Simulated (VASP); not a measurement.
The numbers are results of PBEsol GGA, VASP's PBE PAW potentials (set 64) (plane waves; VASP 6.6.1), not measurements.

Input for VASP

KPOINTS:
```
K-points
0
G
 8 8 8
0 0 0
```

**POSCAR**
```
KBr
1.0
  0.0000000000   2.7514035218   2.7514035218
  2.7514035218   0.0000000000   2.7514035218
  2.7514035218   2.7514035218   0.0000000000
K Br
1 1
Cart
  5.5028070436   2.7514035218   2.7514035218
  2.7514035218   2.7514035218   2.7514035218
```

### INCAR
```
# general
SYSTEM   =  KBr
PREC     =  Accurate
ENCUT    =  500
LREAL    =  .FALSE.
LASPH    =  .TRUE.

# electronic loop
EDIFF    =  1E-6
NELM     =  100
ALGO     =  Normal
LMAXMIX  =  4

# smearing
ISMEAR   =  0
SIGMA    =  0.05

# functional
GGA      =  PS

# ions
IBRION   =  2
NSW      =  40
ISIF     =  3
EDIFFG   =  -0.02
PSTRESS  =  300

# output
LWAVE    =  .FALSE.
LCHARG   =  .FALSE.
```

POTCAR, in this order: K_sv Br (PBE.64 set). Program: vasp_std.

The resulting files:

### OSZICAR
```
       N       E                     dE             d eps       ncg     rms          rms(c)
DAV:   1     0.108499920829E+03    0.10850E+03   -0.75518E+03   696   0.122E+03
DAV:   2     0.594204213390E+00   -0.10791E+03   -0.98334E+02   816   0.296E+02
DAV:   3    -0.478863354679E+01   -0.53828E+01   -0.53472E+01   884   0.593E+01
DAV:   4    -0.500331585418E+01   -0.21468E+00   -0.21438E+00  1132   0.109E+01
DAV:   5    -0.500653844576E+01   -0.32226E-02   -0.32223E-02   872   0.135E+00    0.114E+01
DAV:   6    -0.486005234298E+01    0.14649E+00   -0.22857E-01   836   0.352E+00    0.771E+00
DAV:   7    -0.484985385848E+01    0.10198E-01   -0.18987E-01   872   0.307E+00    0.145E+00
DAV:   8    -0.484659685118E+01    0.32570E-02   -0.32412E-02   832   0.177E+00    0.249E-01
DAV:   9    -0.484671416775E+01   -0.11732E-03   -0.11760E-03   908   0.278E-01    0.154E-01
DAV:  10    -0.484679649276E+01   -0.82325E-04   -0.36906E-04   876   0.203E-01    0.143E-01
DAV:  11    -0.484677528095E+01    0.21212E-04   -0.98408E-05   876   0.104E-01    0.243E-02
DAV:  12    -0.484677548256E+01   -0.20161E-06   -0.80215E-06   932   0.247E-02
   1 F= 0.29533849E+01 E0= 0.29533849E+01  d E =0.295338E+01
```

OUTCAR:
```
------------------------ aborting loop because EDIFF is reached ----------------------------------------
  FORCE on cell =-STRESS in cart. coord.  units (eV):
  Direction    XX          YY          ZZ          XY          YZ          ZX
  --------------------------------------------------------------------------------------
  Total        7.7858599      7.7858599      7.7858599      0.0000000      0.0000000      0.0000000
  in kB      299.4499901    299.4499901    299.4499901      0.0000000      0.0000000      0.0000000
  external PRESSURE =      -0.5500099 kB  Pullay stress =     300.0000000 kB
  volume of cell :       41.66
      direct lattice vectors                 reciprocal lattice vectors
     0.000000000  2.751403522  2.751403522    -0.181725434  0.181725434  0.181725434
     2.751403522  0.000000000  2.751403522     0.181725434 -0.181725434  0.181725434
     2.751403522  2.751403522  0.000000000     0.181725434  0.181725434 -0.181725434
  FREE ENERGIE OF THE ION-ELECTRON SYSTEM (eV)
  ---------------------------------------------------
  free  energy   TOTEN  =        -4.8467754826 eV

  energy  without entropy=       -4.8467754826  energy(sigma->0) =       -4.84677548
  enthalpy is  TOTEN    =         2.9533849360 eV   P V=        7.8001604186

 reached required accuracy - stopping structural energy minimisation
```
(Selected blocks of OUTCAR.)

The compound is KBr, held in the rock salt structure, which isn't its stable phase at this pressure (real KBr changes to the CsCl structure well below it). It was relaxed first under an external pressure of 30 GPa.
